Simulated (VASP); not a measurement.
# ZnCrCu2S4 (I-4) in VASP: single point with r2SCAN

Aim: the single point of ZnCrCu2S4 with r2SCAN.

Program: VASP 6.6.1. These are calculated values, not measurements. Logs are shortened: lines on timing, memory, paths and dates and some standing lists are left out, and cuts for length are marked.

## Step 1: The crystal as given

The structure is tetragonal, space group I-4 (No. 82). The conventional cell has a = 5.213 Å, b = 5.213 Å, c = 10.407 Å, α = 90.00°, β = 90.00°, γ = 90.00°. Cu (site symmetry -4) has 4 S at 2.24 Å as nearest neighbours. Around Cu (site symmetry -4) lie 4 S at 2.24 Å. Around Zn (site symmetry -4) lie 4 S at 2.24 Å. Cr (site symmetry -4) has 4 S at 2.31 Å as nearest neighbours. Around S (site symmetry 1) lie 1 Zn at 2.24 Å and 2 Cu at 2.24 Å and 1 Cr at 2.31 Å.

The cell was built by a generator and needn't be a form met in nature.

## Step 2: Single point, r2SCAN

The input, POSCAR:

```
ZnCrCu2S4
1.0
    0.0000000000      5.2126183500      0.0000000000
    5.2126183500      0.0000000000      0.0000000000
    2.6063096700      2.6063096700     -5.2036018800
Cu Zn Cr S
2 1 1 4
Direct
    0.0000000000      0.0000000000      0.0000000000
    0.7500000000      0.2500000000      0.5000000000
    0.2500000000      0.7500000000      0.5000000000
    0.5000000000      0.5000000000      0.0000000000
    0.3716100000      0.8844100000      0.7435800000
    0.1155900000      0.1151900000      0.2564200000
    0.8848100000      0.3720100000      0.7435800000
    0.6279900000      0.6283900000      0.2564200000
```

The input, INCAR.step1:

```
SYSTEM = ZnCrCu2S4
PREC = Accurate
ENCUT = 520
ISMEAR = -5
SIGMA = 0.0416
LREAL = .False.
LASPH = .True.
NELM = 100
LMAXMIX = 4
NBANDS = 45
GGA = PE
ALGO = Normal
EDIFF = 1E-4
LWAVE = .True.
LCHARG = .False.
```

The input, INCAR.step2:

```
SYSTEM = ZnCrCu2S4
PREC = Accurate
ENCUT = 520
EDIFF = 1E-6
ISMEAR = -1
SIGMA = 0.0416
LREAL = .False.
LASPH = .True.
NELM = 100
ALGO = Normal
ISIF = 2
LWAVE = .False.
LCHARG = .False.
LMAXMIX = 4
METAGGA = R2SCAN
LMIXTAU = .True.
LORBIT = 11
NBANDS = 45
ISTART = 1
```

The input, KPOINTS:

```
Automatic mesh
0
Gamma
  4 4 4
  0 0 0
```

Potentials or basis: VASP PAW PBE potentials, release 64 (Cu, Zn, Cr_pv, S).

Started as:

```sh
cat potpaw_PBE.64/Cu/POTCAR potpaw_PBE.64/Zn/POTCAR potpaw_PBE.64/Cr_pv/POTCAR potpaw_PBE.64/S/POTCAR > POTCAR
cp INCAR.step1 INCAR
mpirun -np 1 vasp_std > vasp.out
cp INCAR.step2 INCAR
mpirun -np 1 vasp_std > vasp.out
```

OUTCAR:

```text
SYSTEM = ZnCrCu2S4
   PREC = Accurate
   ENCUT = 520
   EDIFF = 1E-6
   ISMEAR = -1
   LREAL = .False.
   LASPH = .True.
   NELM = 100
   ISIF = 2
   METAGGA = R2SCAN
   LORBIT = 11
   ISTART = 1

 ion  position               nearest neighbor table
   1  0.000  0.000  0.000-   8 2.24   7 2.24   5 2.24   6 2.24
   2  0.750  0.250  0.500-   5 2.24   8 2.24   6 2.24   7 2.24
   3  0.250  0.750  0.500-   7 2.24   8 2.24   6 2.24   5 2.24
   4  0.500  0.500  0.000-   6 2.31   7 2.31   5 2.31   8 2.31
   5  0.372  0.884  0.744-   3 2.24   1 2.24   2 2.24   4 2.31
   6  0.116  0.115  0.256-   3 2.24   1 2.24   2 2.24   4 2.31
   7  0.885  0.372  0.744-   3 2.24   1 2.24   2 2.24   4 2.31
   8  0.628  0.628  0.256-   3 2.24   1 2.24   2 2.24   4 2.31

  LATTYP: Found a body centered tetragonal cell.
 ALAT       =     5.2126183500
 C/A-ratio  =     1.9965405217

  Lattice vectors:

 A1 = (  -2.6063096700,   2.6063086800,   5.2036018800)
 A2 = (   2.6063086800,  -2.6063096700,   5.2036018800)
 A3 = (   2.6063096700,   2.6063096700,  -5.2036018800)

Analysis of symmetry for initial positions (statically):
=====================================================================
 Subroutine PRICEL returns:
 Original cell was already a primitive cell.

 Routine SETGRP: Setting up the symmetry group for a
 body centered tetragonal supercell.

 Subroutine GETGRP returns: Found  4 space group operations
 (whereof  4 operations were pure point group operations)
 out of a pool of 16 trial point group operations.

The static configuration has the point symmetry S_4 .

Analysis of symmetry for dynamics (positions and initial velocities):
=====================================================================
 Subroutine PRICEL returns:
 Original cell was already a primitive cell.

 Routine SETGRP: Setting up the symmetry group for a
 body centered tetragonal supercell.

 Subroutine GETGRP returns: Found  4 space group operations
 (whereof  4 operations were pure point group operations)
 out of a pool of 16 trial point group operations.

The dynamic configuration has the point symmetry S_4 .

 Subroutine INISYM returns: Found  4 space group operations
 (whereof  4 operations are pure point group operations),
 and found     1 'primitive' translations

----------------------------------------------------------------------------------------

                                     Primitive cell

  volume of cell :     141.3891
[... 108 lines left out ...]
   IMIX   =      4    mixing-type and parameters
     AMIX     =   0.40;   BMIX     =  1.00
     AMIX_MAG =   1.60;   BMIX_MAG =  1.00
  volume/ion in A,a.u.               =      17.67       119.27
  Fermi-wavevector in a.u.,A,eV,Ry     =   1.295097  2.447378 22.820719  1.677276
  Thomas-Fermi vector in A             =   2.426638
   LORBIT       =     11    0 simple, 1 ext, 2 COOP (PROOUT), +10 PAW based schemes
   METAGGA = R2SCAN    functional components
   LHFCALC =     F    Hartree Fock is set to
   AEXX    =    0.0000 exact exchange contribution
   IVDW    =     0    specifies the selected vdW correction
   LEPSILON=     F    determine dielectric tensor
   LRPA    =     F    only Hartree local field effects (RPA)
 non-spin polarized calculation
  energy-cutoff  :      520.00
  volume of cell :      141.39
 maximum number of plane-waves:      3838
 NGX is ok and might be reduce to    40

 number of electron      70.0000011 magnetization

 Free energy of the ion-electron system (eV)
  ---------------------------------------------------
  ext. energy  EPLUGINS =         0.00000000
  ---------------------------------------------------
  free energy    TOTEN  =       -81.07947567 eV

  energy without entropy =      -81.03333677  energy(sigma->0) =      -81.05640622

 E-fermi :   4.8104     XC(G=0): -10.8797

 val. band max:        4.8043941311   @ k =  -0.2500   0.5000   0.0000
 cond. band min:       4.8223591262   @ k =   0.5000   0.5000   0.2500
 fundamental gap:      0.0179649952
 Fermi energy:         4.8103797514

 k-point     1 :       0.0000    0.0000    0.0000
  band No.  band energies     occupation
      1     -40.2024      2.00000
      2     -40.1622      2.00000
      3     -40.1622      2.00000
      4     -10.2640      2.00000
      5      -8.8010      2.00000
      6      -8.7966      2.00000
[... 661 lines left out ...]
     44       9.6580      0.00000
     45      10.0178      0.00000

------------------------ aborting loop because EDIFF is reached ----------------------------------------

  FORCE on cell =-STRESS in cart. coord.  units (eV):
  Direction    XX          YY          ZZ          XY          YZ          ZX
  --------------------------------------------------------------------------------------
  -------------------------------------------------------------------------------------
  Total        0.3225419      0.3225419      0.0670944     -0.0000241     -0.0000000     -0.0000000
  in kB        3.6549449      3.6549449      0.7602934     -0.0002736     -0.0000001     -0.0000001
  external PRESSURE =       2.6900611 kB  Pullay stress =       0.0000000 kB

 VOLUME and BASIS-vectors are now :
 -----------------------------------------------------------------------------
  energy-cutoff  :      520.00
  volume of cell :      141.39
      direct lattice vectors                 reciprocal lattice vectors
     0.000000000  5.212618350  0.000000000     0.000000000  0.191842167  0.096087308
     5.212618350  0.000000000  0.000000000     0.191842167  0.000000000  0.096087308
     2.606309670  2.606309670 -5.203601880     0.000000000  0.000000000 -0.192174579

 POSITION                                       TOTAL-FORCE (eV/Angst)
 -----------------------------------------------------------------------------------
      0.00000      0.00000      0.00000         0.000000     -0.000000      0.000000
      2.60631      5.21262     -2.60180         0.000000     -0.000000      0.000000
      5.21262      2.60631     -2.60180         0.000000     -0.000000      0.000000
      2.60631      2.60631      0.00000         0.000000     -0.000000      0.000000
      6.54809      3.87506     -3.86929        -0.664206      1.274339     -1.223310
      1.26875      1.27084     -1.33431         1.274339      0.664206      1.223310
      3.87715      6.55018     -3.86929         0.664207     -1.274339     -1.223310
      3.94387      3.94178     -1.33431        -1.274339     -0.664207      1.223310
 -----------------------------------------------------------------------------------
    total drift:                                0.000461      0.000015     -0.000419

  FREE ENERGIE OF THE ION-ELECTRON SYSTEM (eV)
  ---------------------------------------------------
  free  energy   TOTEN  =       -81.0794756694 eV

  energy  without entropy=      -81.0333367737  energy(sigma->0) =      -81.05640622

 total charge

# of ion       s       p       d       tot
------------------------------------------
    1        0.423   0.460   9.216  10.099
    2        0.419   0.460   9.220  10.099
    3        0.562   0.596   9.824  10.981
    4        0.491   6.230   4.083  10.804
    5        1.310   2.442   0.000   3.752
    6        1.310   2.442   0.000   3.752
    7        1.310   2.442   0.000   3.752
    8        1.310   2.442   0.000   3.752
--------------------------------------------------
tot          7.135  17.511  32.344  56.990
```

OSZICAR.step1:

```text
N       E                     dE             d eps       ncg     rms          rms(c)
DAV:   1     0.699779030077E+03    0.69978E+03   -0.32407E+04  1268   0.189E+03
DAV:   2     0.607312768917E+02   -0.63905E+03   -0.61753E+03  1265   0.464E+02
DAV:   3    -0.354670963965E+02   -0.96198E+02   -0.92152E+02  1569   0.184E+02
DAV:   4    -0.427488569041E+02   -0.72818E+01   -0.72264E+01  1856   0.511E+01
DAV:   5    -0.430064169453E+02   -0.25756E+00   -0.25720E+00  1808   0.923E+00    0.223E+01
DAV:   6    -0.496161088743E+02   -0.66097E+01   -0.86737E+01  1904   0.115E+02    0.443E+01
DAV:   7    -0.398571793200E+02    0.97589E+01   -0.49077E+01  1561   0.106E+02    0.166E+01
DAV:   8    -0.371524396075E+02    0.27047E+01   -0.10601E+01  1840   0.736E+01    0.868E+00
DAV:   9    -0.372623005528E+02   -0.10986E+00   -0.28467E+00  1728   0.106E+01    0.350E+00
DAV:  10    -0.372221364860E+02    0.40164E-01   -0.63365E-01  1976   0.185E+01    0.248E+00
DAV:  11    -0.371990761625E+02    0.23060E-01   -0.27628E-01  1960   0.141E+01    0.126E+00
DAV:  12    -0.371979438958E+02    0.11323E-02   -0.64821E-02  1960   0.695E+00    0.741E-01
DAV:  13    -0.371954768904E+02    0.24670E-02   -0.24807E-02  1976   0.281E+00    0.362E-01
DAV:  14    -0.371953370517E+02    0.13984E-03   -0.20517E-03  1896   0.609E-01    0.264E-01
DAV:  15    -0.371949376315E+02    0.39942E-03   -0.12047E-03  1472   0.632E-01    0.143E-01
DAV:  16    -0.371949935990E+02   -0.55968E-04   -0.36073E-04  1107   0.121E-01
   1 F= -.37194994E+02 E0= -.37194994E+02  d E =0.000000E+00
```

Run time: 5.3 min. Hardware: 1 thread of Intel Xeon Platinum 8488C (Sapphire Rapids), shared host; peak memory 0.34 GiB.

Results:

* Free energy: -81.0795 eV
* Pressure: 0.3 GPa
* Largest force: 1.887 eV/Å
* Band gap on the k mesh: none (metal or under the smearing width)
* Valence electrons inside the program's atomic spheres: Cu 10.10; Zn 10.98; Cr 10.80; S 3.75

Forces in eV/Å, atoms in the order of the input:
```
Cu   0.000  0.000  0.000
Cu   0.000  0.000  0.000
Zn   0.000  0.000  0.000
Cr   0.000  0.000  0.000
S   -0.664  1.274 -1.223
S    1.274  0.664  1.223
S    0.664 -1.274 -1.223
S   -1.274 -0.664  1.223
```

Levels at points of the mesh, in eV from the Fermi level:
```
           k point  band 31  band 32  band 33  band 34  band 35  band 36  band 37  band 38  band 39  band 40
(0.00, 0.00, 0.00)    -2.15    -1.02    -1.02    -0.91    -0.47     0.07     1.35     1.66     1.66     3.00
(0.50, 0.00, 0.00)    -1.76    -1.34    -1.08    -1.00    -0.04     0.38     0.63     0.91     1.19     3.13
(0.50, 0.50, 0.00)    -1.37    -1.20    -0.71    -0.49    -0.14     0.28     1.01     1.21     1.32     3.11
(0.00, 0.00, 0.50)    -1.52    -1.36    -0.96    -0.96    -0.54    -0.21     0.88     0.88     1.04     3.11
```

Caveat: the PAW data sets were made with another functional, which shifts forces and pressure a little; the run has no spin polarisation. Spin polarisation is off, so any magnetic state and its effect on volume and gap are missing.
